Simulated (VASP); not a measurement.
# Zr4Si3B in VASP: notebook

The runs below take Zr4Si3B through single point, with PBE.

Everything below comes from runs of VASP 6.6.1. Logs are shortened: lines on timing, memory, paths and dates and some standing lists are left out, and cuts for length are marked.

## (1) The cell of the first run

The cell holds a disordered packing, 16 atoms: a = 6.617 Å, b = 6.592 Å, c = 6.613 Å, α = 91.69°, β = 94.88°, γ = 88.05°.

## (2) Single point, PBE

The input, INCAR:

```
PREC = Accurate
ENCUT = 520
EDIFF = 1E-6
ISMEAR = -1
SIGMA = 0.0991
LREAL = Auto
LASPH = True
NELM = 100
ALGO = Normal
ISIF = 2
LWAVE = False
LCHARG = True
GGA = PE
LELF = True
LVHAR = True
NBANDS = 77
ISYM = 0
```

The input, KPOINTS:

```
Automatic mesh
0
Gamma
  1 1 1
  0.25 0.25 0.25
```

The input, POSCAR:

```
Zr4Si3B
1.0
    6.6097110000      0.1103130000     -0.2811180000
    0.1103130000      6.5904890000     -0.0948210000
   -0.2811180000     -0.0948210000      6.6059640000
Zr Si B
8 6 2
Direct
    0.1971799142      0.5735936376      0.7844893713
    0.8355748586      0.8772078874      0.6332848411
    0.5526790592      0.0725823152      0.3444768030
    0.4620923462      0.1854076947      0.9819888542
    0.6459658643      0.6029945408      0.2362168757
    0.9103348222      0.8717423949      0.0235225306
    0.7006590020      0.4542593022      0.6989457070
    0.1273482153      0.1629383024      0.4540054787
    0.0898929592      0.5515773268      0.2724572284
    0.8499118747      0.2892618719      0.1208752616
    0.0467232856      0.2098976684      0.8387220190
    0.4231960229      0.7646269894      0.5577433839
    0.2758517240      0.8761257848      0.1880108653
    0.5178727590      0.8023649684      0.9295155715
    0.3668737155      0.4103443723      0.4414002360
    0.2267617310     -0.0813713383      0.8718623191
```

Potentials or basis: VASP PAW PBE potentials, release 64 (Zr_sv, Si, B).

On the command line:

```sh
> cat potpaw_PBE.64/Zr_sv/POTCAR potpaw_PBE.64/Si/POTCAR potpaw_PBE.64/B/POTCAR > POTCAR
> mpirun -np 1 vasp_std > vasp.out
```

OUTCAR:

```text
PREC = Accurate
   ENCUT = 520
   EDIFF = 1E-6
   ISMEAR = -1
   LREAL = Auto
   LASPH = True
   NELM = 100
   ISIF = 2
   GGA = PE
   ISYM = 0

 ion  position               nearest neighbor table
   1  0.197  0.574  0.784-  16 2.34  12 2.59  11 2.67  14 2.74  15 2.79   6 3.17   2 3.18   4 3.29
                            13 3.30   9 3.37   9 3.40   7 3.40   8 3.45   7 3.49
   2  0.836  0.877  0.633-   6 2.59  12 2.85   3 2.86  11 2.88  16 2.93   7 3.01  14 3.05   8 3.07
                             1 3.18   5 3.32   7 3.90
   3  0.553  0.073  0.344-  13 2.42   4 2.55  15 2.60  12 2.71   2 2.86  10 2.98   8 3.00   5 3.21
                            14 3.22   7 3.49   6 3.51   5 3.67   8 3.87
   4  0.462  0.185  0.982-  16 2.44   3 2.55  14 2.56  10 2.75  11 2.83  13 2.86   7 3.17   1 3.29
                             5 3.39   6 3.55
   5  0.646  0.603  0.236-  14 2.52  10 2.56  15 2.75  12 2.85   9 2.94  13 2.99   6 2.99   3 3.21
                             7 3.23   2 3.32   4 3.39   3 3.67   7 3.70
   6  0.910  0.872  0.024-  16 2.43  13 2.57   2 2.59  14 2.67  11 2.79  10 2.83   9 2.88   5 2.99
                             1 3.17   3 3.51   4 3.55   8 3.61   7 3.68
   7  0.701  0.454  0.699-  15 2.69  12 2.83  11 2.86  14 3.00   2 3.01  10 3.09   4 3.17   5 3.23
                             1 3.40   1 3.49   3 3.49   6 3.68   5 3.70   8 3.81   2 3.90
   8  0.127  0.163  0.454-  15 2.32  11 2.65  13 2.76   9 2.86  10 2.87   3 3.00   2 3.07  12 3.27
                             1 3.45   6 3.61   7 3.81   3 3.87
   9  0.090  0.552  0.272-  15 2.25  10 2.52  13 2.60   8 2.86   6 2.88   5 2.94  12 3.12   1 3.37
                             1 3.40
  10  0.850  0.289  0.121-  11 2.40   9 2.52   5 2.56   4 2.75   6 2.83   8 2.87   3 2.98   7 3.09

  11  0.047  0.210  0.839-  16 2.23  10 2.40   8 2.65   1 2.67   6 2.79   4 2.83   7 2.86   2 2.88

  12  0.423  0.765  0.558-  15 2.47  14 2.49   1 2.59  13 2.67   3 2.71   7 2.83   5 2.85   2 2.85
                             9 3.12   8 3.27
  13  0.276  0.876  0.188-  16 2.11   3 2.42  14 2.47   6 2.57   9 2.60  12 2.67   8 2.76   4 2.86
                             5 2.99   1 3.30
  14  0.518  0.802  0.930-  16 2.06  13 2.47  12 2.49   5 2.52   4 2.56   6 2.67   1 2.74   7 3.00
                             2 3.05   3 3.22
  15  0.367  0.410  0.441-   9 2.25   8 2.32  12 2.47   3 2.60   7 2.69   5 2.75   1 2.79
  16  0.227  0.919  0.872-  14 2.06  13 2.11  11 2.23   1 2.34   6 2.43   4 2.44   2 2.93

IMPORTANT INFORMATION: All symmetrisations will be switched off!
NOSYMM: (Re-)initialisation of all symmetry stuff for point group C_1.

----------------------------------------------------------------------------------------

                                     Primitive cell

  volume of cell :     287.1091

  direct lattice vectors                    reciprocal lattice vectors
     6.609711000  0.110313000 -0.281118000     0.151606258 -0.002445299  0.006416532
     0.110313000  6.590489000 -0.094821000    -0.002445299  0.151804592  0.002074920
    -0.281118000 -0.094821000  6.605964000     0.006416532  0.002074920  0.151681200

  length of vectors
     6.616606063  6.592094147  6.612622681     0.151761684  0.151838463  0.151831037

  position of ions in fractional coordinates (direct lattice)
     0.197179914  0.573593638  0.784489371
     0.835574859  0.877207887  0.633284841
     0.552679059  0.072582315  0.344476803
     0.462092346  0.185407695  0.981988854
     0.645965864  0.602994541  0.236216876
     0.910334822  0.871742395  0.023522531
[... 8 lines left out ...]
     0.366873715  0.410344372  0.441400236
     0.226761731  0.918628662  0.871862319

  ion indices of the primitive-cell ions
   primitive index   ion index
                 1           1
                 2           2
                 3           3
                 4           4
                 5           5
                 6           6
[... 8 lines left out ...]
                15          15
                16          16

----------------------------------------------------------------------------------------

 KPOINTS: Automatic mesh

Automatic generation of k-mesh.
 Grid dimensions read from file:
 generate k-points for:    1    1    1

 Generating k-lattice:

  Cartesian coordinates                     Fractional coordinates (reciprocal lattice)
     0.151606258 -0.002445299  0.006416532     1.000000000  0.000000000  0.000000000
    -0.002445299  0.151804592  0.002074920     0.000000000  1.000000000  0.000000000
     0.006416532  0.002074920  0.151681200     0.000000000  0.000000000  1.000000000

  Length of vectors
     0.151761684  0.151838463  0.151831037

  Shift w.r.t. Gamma in fractional coordinates (k-lattice)
     0.250000000  0.250000000  0.250000000

 Subroutine IBZKPT returns following result:
 ===========================================

 Found      1 irreducible k-points:

 Following reciprocal coordinates:
            Coordinates               Weight
  0.250000  0.250000  0.250000      2.000000
   k-points           NKPTS =      1   k-points in BZ     NKDIM =      1   number of bands    NBANDS=     77
   number of dos      NEDOS =    301   number of ions     NIONS =     16
   total plane-waves  NPLWV = 125000
   dimension x,y,z NGX =    50 NGY =   50 NGZ =   50
   dimension x,y,z NGXF=   100 NGYF=  100 NGZF=  100
   ions per type =               8   6   2
   NGX,Y,Z   is equivalent  to a cutoff of  12.56, 12.61, 12.57 a.u.
   NGXF,Y,Z  is equivalent  to a cutoff of  25.13, 25.22, 25.14 a.u.
 SYSTEM =  unknown system
   PREC   = accura    normal or accurate (medium, high low for compatibility)
   ISTART =      0    job   : 0-new  1-cont  2-samecut
   ICHARG =      2    charge: 1-file 2-atom 10-const
   ISPIN  =      1    spin polarized calculation?
   LNONCOLLINEAR =      F non collinear calculations
   LSORBIT =      F    spin-orbit coupling
   LASPH  =      T    aspherical Exc in radial PAW
   ENCUT  =  520.0 eV  38.22 Ry    6.18 a.u.  12.30 12.26 12.30*2*pi/ulx,y,z
   NELM   =    100;   NELMIN=  2; NELMDL= -5     # of ELM steps
   EDIFF  = 0.1E-05   stopping-criterion for ELM
   LREAL  =      T    real-space projection
   EDIFFG = 0.1E-04   stopping-criterion for IOM
   NSW    =      0    number of steps for IOM
   IBRION =     -1    ionic relax: 0-MD 1-quasi-New 2-CG
   NFREE  =      0    steps in history (QN), initial steepest desc. (CG)
   ISIF   =      2    stress and relaxation
   ISYM   =      0    0-nonsym 1-usesym 2-fastsym
   POTIM  = 0.5000    time-step for ionic-motion
   TEBEG  =    0.0;   TEEND  =   0.0 temperature during run
   PSTRESS=    0.0 pullay stress
   NELECT =     126.0000    total number of electrons
   NUPDOWN=      -1.0000    fix difference up-down
   EMIN   =  10.00;   EMAX   =-10.00  energy-range for DOS
   EFERMI =   0.00;   METHOD = LEGACY
   ISMEAR =    -1;   SIGMA  =   0.10  broadening in eV -4-tet -1-fermi 0-gaus
   EFERMI_NEDOS =   21; number of points for ismear=-14 and -15
   IALGO  =     38    algorithm
   IMIX   =      4    mixing-type and parameters
     AMIX     =   0.40;   BMIX     =  1.00
     AMIX_MAG =   1.60;   BMIX_MAG =  1.00
  volume/ion in A,a.u.               =      17.94       121.09
  Fermi-wavevector in a.u.,A,eV,Ry     =   1.244083  2.350976 21.058314  1.547742
  Thomas-Fermi vector in A             =   2.378365
   LORBIT       =      0    0 simple, 1 ext, 2 COOP (PROOUT), +10 PAW based schemes
   GGA     = PE    functional components
   LHFCALC =     F    Hartree Fock is set to
   AEXX    =    0.0000 exact exchange contribution
   IVDW    =     0    specifies the selected vdW correction
   LEPSILON=     F    determine dielectric tensor
   LRPA    =     F    only Hartree local field effects (RPA)
 non-spin polarized calculation
  energy-cutoff  :      520.00
  volume of cell :      287.11
 maximum number of plane-waves:      7722
 NGX is ok and might be reduce to    50
   NGX = 25   NGY = 25   NGZ = 25

 number of electron     125.9999999 magnetization

 Free energy of the ion-electron system (eV)
  ---------------------------------------------------
  ext. energy  EPLUGINS =         0.00000000
  ---------------------------------------------------
  free energy    TOTEN  =      -115.71482196 eV

  energy without entropy =     -115.32921753  energy(sigma->0) =     -115.52201975

 E-fermi :   8.9273     XC(G=0): -11.0540

 val. band max:        8.8184064198   @ k =   0.2500   0.2500   0.2500
 cond. band min:       9.0275215233   @ k =   0.2500   0.2500   0.2500
 fundamental gap:      0.2091151035
 Fermi energy:         8.9273474883

 k-point     1 :       0.2500    0.2500    0.2500
  band No.  band energies     occupation
      1     -40.1835      2.00000
      2     -39.8434      2.00000
      3     -39.6304      2.00000
      4     -39.5674      2.00000
      5     -39.5451      2.00000
      6     -39.5264      2.00000
[... 67 lines left out ...]
     74      10.9062      0.00000
     75      11.1421      0.00000
 [bands above 75 left out]

------------------------ aborting loop because EDIFF is reached ----------------------------------------

  FORCE on cell =-STRESS in cart. coord.  units (eV):
  Direction    XX          YY          ZZ          XY          YZ          ZX
  --------------------------------------------------------------------------------------
  -------------------------------------------------------------------------------------
  Total        1.5736986      7.4361659     10.0827347      7.3131827     -2.4731189     -0.5005164
  in kB        8.7818318     41.4966120     56.2654646     40.8103191    -13.8009368     -2.7930704
  external PRESSURE =      35.5146361 kB  Pullay stress =       0.0000000 kB

 VOLUME and BASIS-vectors are now :
 -----------------------------------------------------------------------------
  energy-cutoff  :      520.00
  volume of cell :      287.11
      direct lattice vectors                 reciprocal lattice vectors
     6.609711000  0.110313000 -0.281118000     0.151606258 -0.002445299  0.006416532
     0.110313000  6.590489000 -0.094821000    -0.002445299  0.151804592  0.002074920
    -0.281118000 -0.094821000  6.605964000     0.006416532  0.002074920  0.151681200

 POSITION                                       TOTAL-FORCE (eV/Angst)
 -----------------------------------------------------------------------------------
      1.14604      3.72763      5.07249        -0.676603     -1.360207     -0.286666
      5.44165      5.81336      3.86538        -0.273391      0.543684     -1.555095
      3.56422      0.50666      2.11335         3.233231      1.118138      1.727995
      2.79870      1.17979      6.33950        -1.148763      2.215656     -1.234316
      4.26976      4.02289      1.32167        -0.706982     -1.462242      2.328538
      6.10660      5.84340     -0.18318        -0.437372      0.882165      2.660827
[... 8 lines left out ...]
      2.34611      2.70299      2.77383         0.615010      1.586888     -0.287722
      1.35507      5.99656      5.60864        -0.626608      1.214298     -0.487386
 -----------------------------------------------------------------------------------
    total drift:                               -0.006352      0.002320      0.003776

  FREE ENERGIE OF THE ION-ELECTRON SYSTEM (eV)
  ---------------------------------------------------
  free  energy   TOTEN  =      -115.7148219573 eV

  energy  without entropy=     -115.3292175348  energy(sigma->0) =     -115.52201975
```

Run time: 2.1 min. Hardware: 1 thread of AMD EPYC 7R43 (Zen 3), shared host; peak memory 0.31 GiB.

Results:

- Free energy: -115.7148 eV
- Pressure: 3.6 GPa
- Largest force: 3.833 eV/Å

Forces on the atoms (eV/Å):
```
Zr  -0.677 -1.360 -0.287
Zr  -0.273  0.544 -1.555
Zr   3.233  1.118  1.728
Zr  -1.149  2.216 -1.234
Zr  -0.707 -1.462  2.329
Zr  -0.437  0.882  2.661
Zr  -0.922 -0.585  0.246
Zr  -0.444 -0.167 -0.229
Si   0.427  0.025  0.556
Si   0.525 -1.179 -0.440
Si   0.333 -0.801  0.016
Si   0.267 -0.008 -0.692
Si  -0.689 -1.281 -0.531
Si   0.525 -0.743 -1.791
B    0.615  1.587 -0.288
B   -0.627  1.214 -0.487
```

Levels at points of the mesh, in eV from the Fermi level:
```
           k point  band 61  band 62  band 63  band 64  band 65  band 66
(0.25, 0.25, 0.25)    -0.47    -0.20    -0.11     0.10     0.21     0.51
```

Caveat: the k points lie up to 0.95 Å⁻¹ apart; the atoms stand as in a frame of molecular dynamics.

## (3) Single point, PBE

The input, INCAR:

```
SYSTEM = Zr4Si3B
ALGO = Normal
EDIFF = 1E-6
ENCUT = 520
GGA = PE
ISIF = 2
ISMEAR = -1
ISYM = 0
LASPH = .True.
LCHARG = .True.
LELF = .True.
LREAL = Auto
LVHAR = .True.
LWAVE = .False.
NBANDS = 77
NELM = 80
PREC = Accurate
SIGMA = 0.0991
```

KPOINTS is that of step 2.

The input, POSCAR:

```
Zr4Si3B
1.0
    6.6097110000      0.1103130000     -0.2811180000
    0.1103130000      6.5904890000     -0.0948210000
   -0.2811180000     -0.0948210000      6.6059640000
Zr Si B
8 6 2
Direct
    0.1482694558      0.5473773496      0.7994795431
    0.8219954702      0.8232748327      0.6063162720
    0.5747868223      0.0551788113      0.3541705695
    0.4356282840      0.1927543950      1.0072260637
    0.6012353580      0.5893427466      0.2501551855
    0.8894166520      0.8667749898      0.0568571826
    0.6904487660      0.4157756650      0.7342299838
    0.1423932555      0.1551542527      0.4322483726
    0.0759639486      0.5364339645      0.2865394117
    0.8332748626      0.2691453556      0.1370430106
    0.0458331320      0.1721654286      0.8296617142
    0.3610606681      0.7727858768      0.5322924834
    0.3028444681      0.8304269422      0.1556438915
    0.4946982575      0.8048145434      0.8595252570
    0.4052629448      0.4190713075      0.4693223380
    0.1849990882     -0.0963454046      0.8669859548
```

Potentials or basis: VASP PAW PBE potentials, release 64 (Zr_sv, Si, B).

On the command line:

```sh
> cat potpaw_PBE.64/Zr_sv/POTCAR potpaw_PBE.64/Si/POTCAR potpaw_PBE.64/B/POTCAR > POTCAR
> mpirun -np 1 vasp_std > vasp.out
```

It took 94 s on 1 thread of AMD EPYC 7R43 (Zen 3), shared host; peak memory 0.31 GiB.

The run converged. Its results:

```
Free energy   : -116.1781 eV
Pressure      : 1.8 GPa
Largest force : 2.532 eV/Å
```

Forces on the atoms (eV/Å):
```
Zr   1.087 -0.106 -0.535
Zr   0.715  1.214  0.801
Zr   1.012  0.894  1.575
Zr  -0.854  0.366 -0.954
Zr   1.112 -2.218 -0.503
Zr   0.387  0.215  0.197
Zr  -0.628  0.179 -0.409
Zr  -0.924 -0.303  0.286
Si   0.084  0.014  0.262
Si   0.591 -0.224 -0.833
Si  -1.283 -0.014 -0.036
Si   0.645 -1.188 -0.734
Si  -2.203  0.512  0.159
Si   1.169 -0.417  0.939
B   -1.033  0.880  0.052
B    0.124  0.195 -0.268
```

Stress tensor (GPa, compression positive):
```
-1.18  1.29  0.89
 1.29  2.84 -2.00
 0.89 -2.00  3.88
```

Levels at points of the mesh, in eV from the Fermi level:
| k point | band 61 | band 62 | band 63 | band 64 | band 65 | band 66 |
| --- | --- | --- | --- | --- | --- | --- |
| (0.25, 0.25, 0.25) | -0.47 | -0.24 | -0.09 | 0.09 | 0.24 | 0.44 |

Caveat: the k points lie up to 0.95 Å⁻¹ apart; the atoms stand as in a frame of molecular dynamics.

## (4) Single point, PBE

The input, INCAR:

```
SYSTEM = Zr4Si3B
  ALGO = Normal
  EDIFF = 1E-6
  ENCUT = 520
  GGA = PE
  ISIF = 2
  ISMEAR = -1
  ISYM = 0
  LASPH = .True.
  LCHARG = .False.
  LREAL = Auto
  LWAVE = .False.
  NBANDS = 77
  NELM = 80
  PREC = Accurate
  SIGMA = 0.05
```

KPOINTS is that of step 3.

The input, POSCAR:

```
Zr4Si3B
1.0
    6.6097110000      0.1103130000     -0.2811180000
    0.1103130000      6.5904890000     -0.0948210000
   -0.2811180000     -0.0948210000      6.6059640000
Zr Si B
8 6 2
Direct
    0.1789963152      0.5575160134      0.7827039796
    0.8549326102      0.8455325922      0.6136238695
    0.5729285567      0.0864323010      0.3751868958
    0.4206833209      0.2002331199     -0.0192677468
    0.6119395371      0.5625281158      0.2367961281
    0.8936562502      0.8756917767      0.0774398449
    0.6810073453      0.4387395870      0.7224916983
    0.1278408988      0.1622456718      0.4452265672
    0.0840736707      0.5608882332      0.2985114066
    0.8289037655      0.2698383777      0.1142439035
    0.0077089460      0.1906641608      0.8316032437
    0.4356556075      0.7590300634      0.5410274144
    0.2853769459      0.8495014383      0.1951642746
    0.5077333051      0.7894421339      0.9099280081
    0.3600525726      0.4618199135      0.4578262136
    0.1950271078      0.9253916974      0.8732224694
```

On the command line:

```sh
> cat potpaw_PBE.64/Zr_sv/POTCAR potpaw_PBE.64/Si/POTCAR potpaw_PBE.64/B/POTCAR > POTCAR
> mpirun -np 1 vasp_std > vasp.out
```

It took 2.6 min on 1 thread of AMD EPYC 7R43 (Zen 3), shared host; peak memory 0.3 GiB.

It converged, with:

| Quantity | Value |
| --- | --- |
| Free energy | -117.5631 eV |
| Pressure | 0.6 GPa |
| Largest force | 1.340 eV/Å |

Forces on the atoms (eV/Å):
```
Zr  -0.706 -0.174 -0.287
Zr  -0.030  0.203  0.514
Zr   0.603  0.264 -0.435
Zr  -0.298 -0.249  0.626
Zr   0.462  1.000  0.762
Zr   0.428 -0.093 -0.475
Zr  -0.655  0.211  0.029
Zr  -0.423 -0.028  0.129
Si  -0.672 -0.365  0.088
Si   0.352 -0.308  0.215
Si   0.864 -0.651 -0.725
Si  -0.088 -0.014  0.440
Si  -0.031  0.638 -0.512
Si  -0.041  0.450 -0.480
B    0.421 -0.420  0.238
B   -0.186 -0.465 -0.129
```

Stress tensor (GPa, compression positive):
```
-2.27  2.49 -0.61
 2.49  3.43 -1.62
-0.61 -1.62  0.62
```

Levels at points of the mesh, in eV from the Fermi level:
```tsv
k point	band 60	band 61	band 62	band 63	band 64	band 65	band 66	band 67
(0.25, 0.25, 0.25)	-0.70	-0.50	-0.27	-0.12	0.13	0.21	0.40	0.52
```

Caveat: the k points lie up to 0.95 Å⁻¹ apart; the atoms stand as in a frame of molecular dynamics.

## (5) The runs side by side

```tsv
cell	smearing	pressure (GPa)	largest force (eV/Å)
as given, atomic positions A	fermi-dirac 0.0991 eV	3.6	3.83
as given, atomic positions B	fermi-dirac 0.0991 eV	1.8	2.53
as given, atomic positions C	fermi-dirac 0.05 eV	0.6	1.34
```

Alike in all rows: task single point; level PBE; potentials or basis VASP PAW PBE potentials, release 64 (Zr_sv, Si, B); no spin polarisation; k mesh 1 × 1 × 1, shifted; cutoff (eV) 520.

Caveats: all runs use coarse meshes; the atoms stand as in a frame of molecular dynamics.

Total energies depend on the potentials used, so only differences within one code and one set of settings carry meaning.
